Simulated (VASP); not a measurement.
All values below come from LDA (Ceperley-Alder, Perdew-Zunger), VASP's LDA PAW potentials (set 64) (plane waves; VASP).

The input files of a VASP run:

KPOINTS:
```
Automatic mesh
0
G
  5 5 3
```

File POSCAR:
```
LaTe2
9.1760
  0.4965126417   0.0000000000   0.0000000000
  0.0000000000   0.4965126417   0.0000000000
  0.0000000000   0.0000000000   1.0000000000
Te La
4 2
Cartesian
  0.0000000000   0.0000000000   0.0000000000
  0.2482563208   0.2482563208   0.0000000000
  0.2482563208   0.0000000000   0.6380000000
  0.0000000000   0.2482563208   0.3620000000
  0.2482563208   0.0000000000   0.2750000000
  0.0000000000   0.2482563208   0.7250000000
```

INCAR:
```
SYSTEM  =  LaTe2
PREC  =  Accurate; ENCUT  =  300; LREAL  =  .FALSE.
LASPH  =  .TRUE.
EDIFF  =  1E-6; NELM  =  100; ALGO  =  Normal
LMAXMIX  =  6
ISMEAR  =  -1; SIGMA  =  0.136
ISIF  =  2
LWAVE  =  .FALSE.; LCHARG  =  .FALSE.
```

POTCAR, in this order: Te La (LDA.64 set). Program: vasp_std.

Output

File OSZICAR:
```
       N       E                     dE             d eps       ncg     rms          rms(c)
DAV:   1     0.390544198371E+03    0.39054E+03   -0.11739E+04   648   0.127E+03
DAV:   2     0.503090451601E+02   -0.34024E+03   -0.33540E+03   904   0.319E+02
DAV:   3    -0.265978789509E+02   -0.76907E+02   -0.75196E+02  1049   0.158E+02
DAV:   4    -0.345140089494E+02   -0.79161E+01   -0.77191E+01  1212   0.536E+01
DAV:   5    -0.351166817318E+02   -0.60267E+00   -0.59381E+00  1080   0.133E+01    0.877E+00
DAV:   6    -0.349351193794E+02    0.18156E+00   -0.27187E+00  1272   0.110E+01    0.553E+00
DAV:   7    -0.349120483196E+02    0.23071E-01   -0.61401E-01  1136   0.443E+00    0.237E+00
DAV:   8    -0.349056731746E+02    0.63751E-02   -0.53168E-02  1224   0.186E+00    0.783E-01
DAV:   9    -0.349041932780E+02    0.14799E-02   -0.16334E-02  1144   0.637E-01    0.245E-01
DAV:  10    -0.349042778087E+02   -0.84531E-04   -0.16059E-03  1176   0.268E-01    0.835E-02
DAV:  11    -0.349042675223E+02    0.10286E-04   -0.28775E-04  1168   0.112E-01    0.413E-02
DAV:  12    -0.349042728269E+02   -0.53046E-05   -0.33191E-05   984   0.258E-02    0.199E-02
DAV:  13    -0.349042735884E+02   -0.76147E-06   -0.13030E-05   752   0.150E-02    0.201E-03
DAV:  14    -0.349042742451E+02   -0.65675E-06   -0.68466E-06   624   0.119E-02
   1 F= -.34904274E+02 E0= -.34863504E+02  d E =-.815413E-01
```

OUTCAR:
```
------------------------ aborting loop because EDIFF is reached ----------------------------------------
  FORCE on cell =-STRESS in cart. coord.  units (eV):
  Direction    XX          YY          ZZ          XY          YZ          ZX
  --------------------------------------------------------------------------------------
  Total       -4.0924049     -4.0924049     -3.6486855      0.0000000      0.0000000     -0.0000000
  in kB      -34.4245560    -34.4245560    -30.6920702      0.0000000      0.0000000     -0.0000000
  external PRESSURE =     -33.1803941 kB  Pullay stress =       0.0000000 kB
  volume of cell :      190.47
      direct lattice vectors                 reciprocal lattice vectors
     4.556000000  0.000000000  0.000000000     0.219490781  0.000000000  0.000000000
     0.000000000  4.556000000  0.000000000     0.000000000  0.219490781  0.000000000
     0.000000000  0.000000000  9.176000000     0.000000000  0.000000000  0.108979948
  FREE ENERGIE OF THE ION-ELECTRON SYSTEM (eV)
  ---------------------------------------------------
  free  energy   TOTEN  =       -34.9042742451 eV

  energy  without entropy=      -34.8227329618  energy(sigma->0) =      -34.86350360
```
(Selected blocks of OUTCAR.)

### OUTCAR
```
 val. band max:        7.5242501669   @ k =   0.2000   0.0000   0.3333

 cond. band min:       7.6394161563   @ k =   0.2000   0.0000   0.0000


 Fermi energy:         7.6130360790

 k-point     1 :       0.0000    0.0000    0.0000
  band No.  band energies     occupation
      1     -25.3748      2.00000
      2     -25.3714      2.00000
      3      -9.3391      2.00000
      4      -9.1483      2.00000
      5      -9.1081      2.00000
      6      -9.1081      2.00000
      7      -9.0904      2.00000
      8      -9.0904      2.00000
      9      -5.2807      2.00000
     10      -3.3477      2.00000
     11      -3.0650      2.00000
     12      -1.9503      2.00000
     13       3.2323      2.00000
     14       3.3045      2.00000
     15       3.3045      2.00000
     16       4.3414      2.00000
     17       5.3419      2.00000
     18       5.4412      2.00000
     19       5.4412      2.00000
     20       6.4482      1.99962
     21       6.4482      1.99962
     22       7.2733      1.84800
     23       7.4019      1.65046
     24       8.2983      0.01288
     25       8.2983      0.01288
     26       8.6539      0.00095
     27       8.8009      0.00032

 k-point     2 :       0.2000    0.0000    0.0000
  band No.  band energies     occupation
      1     -25.3720      2.00000
      2     -25.3692      2.00000
      3      -9.3034      2.00000
      4      -9.1934      2.00000
      5      -9.1795      2.00000
      6      -9.1461      2.00000
      7      -9.0966      2.00000
      8      -9.0823      2.00000
      9      -5.0378      2.00000
     10      -3.2129      2.00000
     11      -2.9388      2.00000
     12      -2.4397      2.00000
     13       3.0902      2.00000
     14       3.5860      2.00000
     15       3.7442      2.00000
     16       4.4569      2.00000
     17       4.9442      2.00000
     18       5.1617      2.00000
     19       5.2535      2.00000
     20       5.8432      2.00000
     21       5.9696      1.99999
...
```

At this cut-off the stress carries a Pulay error, which pulls relaxed volumes low. Unless said otherwise, spin-orbit coupling is left out, though it shifts the bands of the heavy elements here.

The structure comes from a measured LaTe2 entry of the Crystallography Open Database, whose conditions weren't checked. The cell was not relaxed at this level. The run is one of a series of settings (GGA removed, POTCAR Te La (LDA.64 set) against the base run), some of them coarse on purpose.
